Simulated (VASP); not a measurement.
VASP ran on this input.

### INCAR
```
SYSTEM = HgS
PREC = Accurate
ENCUT = 400
EDIFF = 1E-6
NELM = 100
ALGO = Normal
LREAL = .FALSE.
LASPH = .TRUE.
ISMEAR = 0
SIGMA = 0.05
GGA = PE
LMAXMIX = 6
LWAVE = .FALSE.
LCHARG = .FALSE.
ISIF = 2
NBANDS = 7
```

**POSCAR**
```
HgS
1
    0.0000000000     2.9835000000     2.9835000000
    2.9835000000     0.0000000000     2.9835000000
    2.9835000000     2.9835000000     0.0000000000
Hg S
1 1
Direct
  0.0000000000   0.0000000000   0.0000000000
  0.2500000000   0.2500000000   0.2500000000
```

### KPOINTS
```
Automatic mesh
0
Gamma
6 6 6
0 0 0
```

POTCAR, in this order: Hg S (PBE.64 set). Program: vasp_std.

Problem. Does this input run properly? What does VASP do?

Solution. There is a fault: NBANDS is too small to hold all electrons. VASP stops with an error: The number of bands is not sufficient to hold all electrons. I am sorry, but this calculation does not make sense. If you want to calculate only selected states, you need to set either EFERMI or EREF. EREF specifies around which energy states are supposed to be calculated. I found NBANDS = 7, NELECT = 18. ----> I REFUSE TO CONTINUE WITH THIS SICK JOB ... BYE!!! <----

**standard output**
```
 POSCAR found type information on POSCAR HgS
 POSCAR found :  2 types and       2 ions
 Reading from existing POTCAR
 Reading from existing POTCAR
 LDA part: xc-table for (Slater+PW92), standard interpolation

 -----------------------------------------------------------------------------
|                                                                             |
|     EEEEEEE  RRRRRR   RRRRRR   OOOOOOO  RRRRRR      ###     ###     ###     |
|     E        R     R  R     R  O     O  R     R     ###     ###     ###     |
|     E        R     R  R     R  O     O  R     R     ###     ###     ###     |
|     EEEEE    RRRRRR   RRRRRR   O     O  RRRRRR       #       #       #      |
|     E        R   R    R   R    O     O  R   R                               |
|     E        R    R   R    R   O     O  R    R      ###     ###     ###     |
|     EEEEEEE  R     R  R     R  OOOOOOO  R     R     ###     ###     ###     |
|                                                                             |
|     The number of bands is not sufficient to hold all electrons. I am       |
|     sorry, but this calculation does not make sense. If you want to         |
|     calculate only selected states, you need to set either EFERMI or        |
|     EREF. EREF specifies around which energy states are supposed to be      |
|     calculated.                                                             |
|     I found NBANDS = 7, NELECT = 18.                                        |
|                                                                             |
|       ---->  I REFUSE TO CONTINUE WITH THIS SICK JOB ... BYE!!! <----       |
|                                                                             |
 -----------------------------------------------------------------------------
```

To mend it, remove NBANDS.

The mended run (PBE GGA, plane waves, VASP's PBE PAW potentials (set 64)) converges, and its OSZICAR ends with
```
   1 F= -.45478420E+01 E0= -.45476634E+01  d E =-.357089E-03
```

The compound is HgS in the zinc blende structure, metacinnabar; cinnabar is the stable form. The cell was not relaxed at this level.
